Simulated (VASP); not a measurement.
Method: PBEsol GGA, VASP's PBE PAW potentials (set 64) (plane waves; VASP).

VASP ran on this input.

INCAR:
```
SYSTEM = Hf3ZrC4
PREC = Accurate; ENCUT = 520; LREAL = .FALSE.
LASPH = .TRUE.; ICHARG = 11
EDIFF = 1E-7; NELM = 100; ALGO = Normal
LMAXMIX = 6
ISMEAR = 0; SIGMA = 0.05
GGA = PS
LWAVE = .FALSE.; LCHARG = .FALSE.; LORBIT = 11
```

### POSCAR
```
Hf3ZrC4
18.487450
  0.0000000000   0.1249247488   0.1249247488
  0.1249247488   0.0000000000   0.1249247488
  0.4999999881   0.4999999881  -0.0003009929
Zr C Hf
1 4 3
direct
  1.0000000000   1.0000000000   0.0000000000
  0.4965517240   0.4965517240   0.1275862070
  0.4990622768   0.4990622768   0.3757032924
  0.5009377232   0.5009377232   0.6242967076
  0.5034482760   0.5034482760   0.8724137930
  0.9982224601   0.9982224601   0.2513331549
  1.0000000000   1.0000000000   0.5000000000
  0.0017775399   0.0017775399   0.7486668451
```

File KPOINTS:
```
k-points along high-symmetry lines
12
Line-mode
Reciprocal
  0.000000   0.000000   0.000000 ! GAMMA
  0.000000   0.000000  -0.500000 ! T

  0.000000   0.000000  -0.500000 ! T
 -0.328125   0.328125  -0.500000 ! H_2

 -0.343750   0.328125  -0.187500 ! H_0
  0.000000   0.500000   0.500000 ! L

  0.000000   0.500000   0.500000 ! L
  0.000000   0.000000   0.000000 ! GAMMA

  0.000000   0.000000   0.000000 ! GAMMA
 -0.335937   0.335937   0.000000 ! S_0

 -0.335937   0.328125  -0.343750 ! S_2
 -0.500000   0.000000  -1.000000 ! F

 -0.500000   0.000000  -1.000000 ! F
  0.000000   0.000000   0.000000 ! GAMMA
```

POTCAR, in this order: Zr_sv C Hf_pv (PBE.64 set). Program: vasp_std. Read from the step before: CHGCAR.

Output

File OSZICAR:
```
       N       E                     dE             d eps       ncg     rms          rms(c)
DAV:   1     0.336225540620E+03    0.33623E+03   -0.32745E+04  5712   0.170E+03
DAV:   2    -0.550348282225E+02   -0.39126E+03   -0.38357E+03  6802   0.415E+02
DAV:   3    -0.830617411780E+02   -0.28027E+02   -0.27345E+02  9104   0.751E+01
DAV:   4    -0.840022936022E+02   -0.94055E+00   -0.93349E+00  8016   0.125E+01
DAV:   5    -0.840240731523E+02   -0.21780E-01   -0.21691E-01  8130   0.175E+00
DAV:   6    -0.840244653588E+02   -0.39221E-03   -0.39082E-03  8088   0.225E-01
DAV:   7    -0.840244742198E+02   -0.88610E-05   -0.88512E-05  8168   0.284E-02
DAV:   8    -0.840244744305E+02   -0.21076E-06   -0.21064E-06  7144   0.367E-03
DAV:   9    -0.840244744360E+02   -0.54515E-08   -0.51361E-08  5208   0.547E-04
   1 F= -.84024474E+02 E0= -.84023120E+02  d E =-.270799E-02
```

File OUTCAR:
```
 val. band max:        7.6239307639   @ k =  -0.0305   0.0305   0.0000

 cond. band min:       7.6358675956   @ k =   0.0000   0.1818   0.1818



 k-point     1 :       0.0000    0.0000    0.0000
  band No.  band energies     occupation
      1     -40.8578      2.00000
      2     -23.0325      2.00000
      3     -22.7494      2.00000
      4     -22.5003      2.00000
      5     -22.4466      2.00000
      6     -22.4466      2.00000
      7     -22.4057      2.00000
      8     -22.4057      2.00000
      9     -22.3873      2.00000
     10     -22.3873      2.00000
     11     -19.1165      2.00000
     12     -18.6585      2.00000
     13     -18.6585      2.00000
     14      -5.2309      2.00000
     15      -3.8623      2.00000
     16      -3.5375      2.00000
     17      -1.3801      2.00000
     18       0.9311      2.00000
     19       3.9231      2.00000
     20       3.9231      2.00000
     21       3.9339      2.00000
     22       4.0258      2.00000
     23       5.1619      2.00000
     24       5.1619      2.00000
     25       5.1936      2.00000
     26       5.1936      2.00000
     27       8.0076      0.00000
     28       8.0129      0.00000
     29       8.0129      0.00000
     30       8.2396      0.00000
     31       8.2577      0.00000
     32       8.2577      0.00000
     33       9.8232      0.00000
     34       9.8942      0.00000

 k-point     2 :       0.0000    0.0000   -0.0455
  band No.  band energies     occupation
      1     -40.8578      2.00000
      2     -23.0324      2.00000
      3     -22.7498      2.00000
      4     -22.5000      2.00000
      5     -22.4466      2.00000
      6     -22.4466      2.00000
      7     -22.4057      2.00000
      8     -22.4057      2.00000
      9     -22.3873      2.00000
     10     -22.3873      2.00000
     11     -19.1165      2.00000
     12     -18.6585      2.00000
     13     -18.6585      2.00000
     14      -5.2279      2.00000
     15      -3.8976      2.00000
...
```

This is a metal: the "val. band max" and "cond. band min" in the log are only the states nearest the Fermi level among the sampled k-points, and the small difference between them is no band gap. The density is held fixed in this step, so its total energy and stress have no physical meaning. Unless said otherwise, spin-orbit coupling is left out, though it shifts the bands of the heavy elements here.

The structure was generated: Hf3ZrC4 was put into an ordered model structure (R-3m), which need not be its known phase. It was relaxed first.
